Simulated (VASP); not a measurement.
These are PBE GGA with spin-orbit coupling, VASP's PBE PAW potentials (set 64) (plane waves; VASP) values and carry that method's errors.

Input for VASP

### POSCAR
```
W
1
   -1.6062620000     1.6082280000     1.5866090000
    1.6062620000    -1.6082280000     1.5866090000
    1.6062620000     1.6082280000    -1.5866090000
W
1
Direct
  0.0000000000   0.0000000000   0.0000000000
```

### KPOINTS
```
Automatic mesh
0
Gamma
14 14 14
0 0 0
```

**INCAR**
```
SYSTEM = W
PREC = Accurate
ENCUT = 400
EDIFF = 1E-6
NELM = 100
ALGO = Normal
LREAL = .FALSE.
LASPH = .TRUE.
ISMEAR = 1
SIGMA = 0.1
GGA = PE
LMAXMIX = 6
LWAVE = .FALSE.
LCHARG = .FALSE.
ISIF = 2
LSORBIT = .TRUE.
MAGMOM = 0 0 0
GGA_COMPAT = .FALSE.
```

POTCAR, in this order: W_sv (PBE.64 set). Program: vasp_ncl.

The resulting files:

**OUTCAR**
```
 ion  position               nearest neighbor table
   1  0.000  0.000  0.000-
  LATTYP: Found a body centered orthorhombic cell.
 ALAT       =     3.1732180000
 B/A-ratio  =     1.0123867947
 C/A-ratio  =     1.0136259154
 Subroutine PRICEL returns:
 Original cell was already a primitive cell.
 Subroutine GETGRP returns: Found  8 space group operations
The static configuration has the point symmetry D_2h.
The dynamic configuration has the point symmetry D_2h.
The overall configuration has the point symmetry D_2h.
 Subroutine INISYM returns: Found  8 space group operations
 Subroutine IBZKPT returns following result:
 Found    428 irreducible k-points:

 Following reciprocal coordinates:
            Coordinates               Weight
  0.000000  0.000000  0.000000      1.000000
  0.071429  0.000000 -0.000000      4.000000
  0.142857  0.000000  0.000000      4.000000
  0.214286  0.000000 -0.000000      4.000000
  0.285714  0.000000 -0.000000      4.000000
  0.357143  0.000000  0.000000      4.000000
  0.428571  0.000000 -0.000000      4.000000
  0.500000  0.000000  0.000000      2.000000
  0.000000  0.071429 -0.000000      4.000000
  0.071429  0.071429 -0.000000      8.000000
  0.142857  0.071429  0.000000      8.000000
  0.214286  0.071429 -0.000000      8.000000
  0.285714  0.071429  0.000000      8.000000
  0.357143  0.071429  0.000000      8.000000
  0.428571  0.071429 -0.000000      8.000000
  0.500000  0.071429 -0.000000      8.000000
 -0.428571  0.071429  0.000000      8.000000
 -0.357143  0.071429  0.000000      8.000000
 -0.285714  0.071429  0.000000      8.000000
 -0.214286  0.071429  0.000000      8.000000
 -0.142857  0.071429 -0.000000      8.000000
 -0.071429  0.071429  0.000000      4.000000
 -0.000000  0.142857  0.000000      4.000000
  0.071429  0.142857  0.000000      8.000000
  0.142857  0.142857  0.000000      8.000000
  0.214286  0.142857 -0.000000      8.000000
  0.285714  0.142857  0.000000      8.000000
  0.357143  0.142857  0.000000      8.000000
  0.428571  0.142857 -0.000000      8.000000
  0.500000  0.142857  0.000000      8.000000
 -0.428571  0.142857  0.000000      8.000000
 -0.357143  0.142857 -0.000000      8.000000
 -0.285714  0.142857  0.000000      8.000000
 -0.214286  0.142857  0.000000      8.000000
 -0.142857  0.142857  0.000000      4.000000
 -0.071429  0.142857  0.000000      8.000000
  0.000000  0.214286 -0.000000      4.000000
  0.071429  0.214286 -0.000000      8.000000
  0.142857  0.214286  0.000000      8.000000
  0.214286  0.214286 -0.000000      8.000000
   k-points           NKPTS =    428   k-points in BZ     NKDIM =    428   number of bands    NBANDS=     22
   number of dos      NEDOS =    301   number of ions     NIONS =      1
   total plane-waves  NPLWV =   5832
   dimension x,y,z NGX =    18 NGY =   18 NGZ =   18
   dimension x,y,z NGXF=    36 NGYF=   36 NGZF=   36
   ions per type =               1
   PREC   = accura    normal or accurate (medium, high low for compatibility)
   ISTART =      0    job   : 0-new  1-cont  2-samecut
   ICHARG =      2    charge: 1-file 2-atom 10-const
   ISPIN  =      1    spin polarized calculation?
   LNONCOLLINEAR =      T non collinear calculations
   LSORBIT =      T    spin-orbit coupling
   INIWAV =      1    electr: 0-lowe 1-rand  2-diag
   ENCUT  =  400.0 eV  29.40 Ry    5.42 a.u.   4.52  4.52  4.52*2*pi/ulx,y,z
   NELM   =    100;   NELMIN=  2; NELMDL= -5     # of ELM steps
   EDIFF  = 0.1E-05   stopping-criterion for ELM
   LREAL  =      F    real-space projection
...
```

OSZICAR:
```
       N       E                     dE             d eps       ncg     rms          rms(c)
DAV:   1     0.120134777531E+03    0.12013E+03   -0.67320E+03 19028   0.125E+03
DAV:   2    -0.105940616655E+02   -0.13073E+03   -0.12650E+03 20770   0.397E+02
DAV:   3    -0.143897773920E+02   -0.37957E+01   -0.37525E+01 22200   0.693E+01
DAV:   4    -0.144193810037E+02   -0.29604E-01   -0.29598E-01 20266   0.651E+00
DAV:   5    -0.144197370689E+02   -0.35607E-03   -0.35606E-03 21556   0.696E-01    0.195E+01
DAV:   6    -0.139032935732E+02    0.51644E+00   -0.62318E-01 20860   0.105E+01    0.764E+00
DAV:   7    -0.137721980686E+02    0.13110E+00   -0.31825E-01 21664   0.696E+00    0.189E+00
DAV:   8    -0.137697741235E+02    0.24239E-02   -0.37546E-03 19624   0.747E-01    0.532E-01
DAV:   9    -0.137675962326E+02    0.21779E-02   -0.12685E-03 20276   0.542E-01    0.651E-02
DAV:  10    -0.137676130942E+02   -0.16862E-04   -0.42157E-05 21368   0.852E-02    0.396E-02
DAV:  11    -0.137676090180E+02    0.40762E-05   -0.53824E-06 19930   0.338E-02    0.991E-03
DAV:  12    -0.137676092832E+02   -0.26521E-06   -0.20686E-07 10688   0.498E-03
   1 F= -.13767609E+02 E0= -.13767449E+02  d E =-.480637E-03  mag=     0.0000    -0.0000    -0.0000
```

### OUTCAR
```
------------------------ aborting loop because EDIFF is reached ----------------------------------------
  FORCE on cell =-STRESS in cart. coord.  units (eV):
  Direction    XX          YY          ZZ          XY          YZ          ZX
  --------------------------------------------------------------------------------------
  Total       -0.4026411     -0.4322409     -0.0681991      0.0000000      0.0000000      0.0000000
  in kB      -39.3490941    -42.2418089     -6.6649259      0.0000000      0.0000000      0.0000000
  external PRESSURE =     -29.4186096 kB  Pullay stress =       0.0000000 kB
  volume of cell :       16.39
      direct lattice vectors                 reciprocal lattice vectors
    -1.606262000  1.608228000  1.586609000     0.000000000  0.310901191  0.315137504
     1.606262000 -1.608228000  1.586609000     0.311281721  0.000000000  0.315137504
     1.606262000  1.608228000 -1.586609000     0.311281721  0.310901191  0.000000000
 POSITION                                       TOTAL-FORCE (eV/Angst)
 -----------------------------------------------------------------------------------
      0.00000      0.00000      0.00000         0.000000      0.000000     -0.000000
 -----------------------------------------------------------------------------------
    total drift:                                0.000000      0.000000     -0.000000
  FREE ENERGIE OF THE ION-ELECTRON SYSTEM (eV)
  ---------------------------------------------------
  free  energy   TOTEN  =       -13.7676092832 eV

  energy  without entropy=      -13.7671286464  energy(sigma->0) =      -13.76744907

 Ion:    1  E_soc:     -1.6385616
```
(Selected blocks of OUTCAR.)

The crystal is bcc W with its cell slightly strained from cubic to body-centred orthorhombic. The cell was not relaxed at this level. The run is one of a series of settings (GGA_COMPAT = .FALSE., LSORBIT = .TRUE., MAGMOM = 0 0 0, program vasp_ncl against the base run), some of them coarse on purpose.
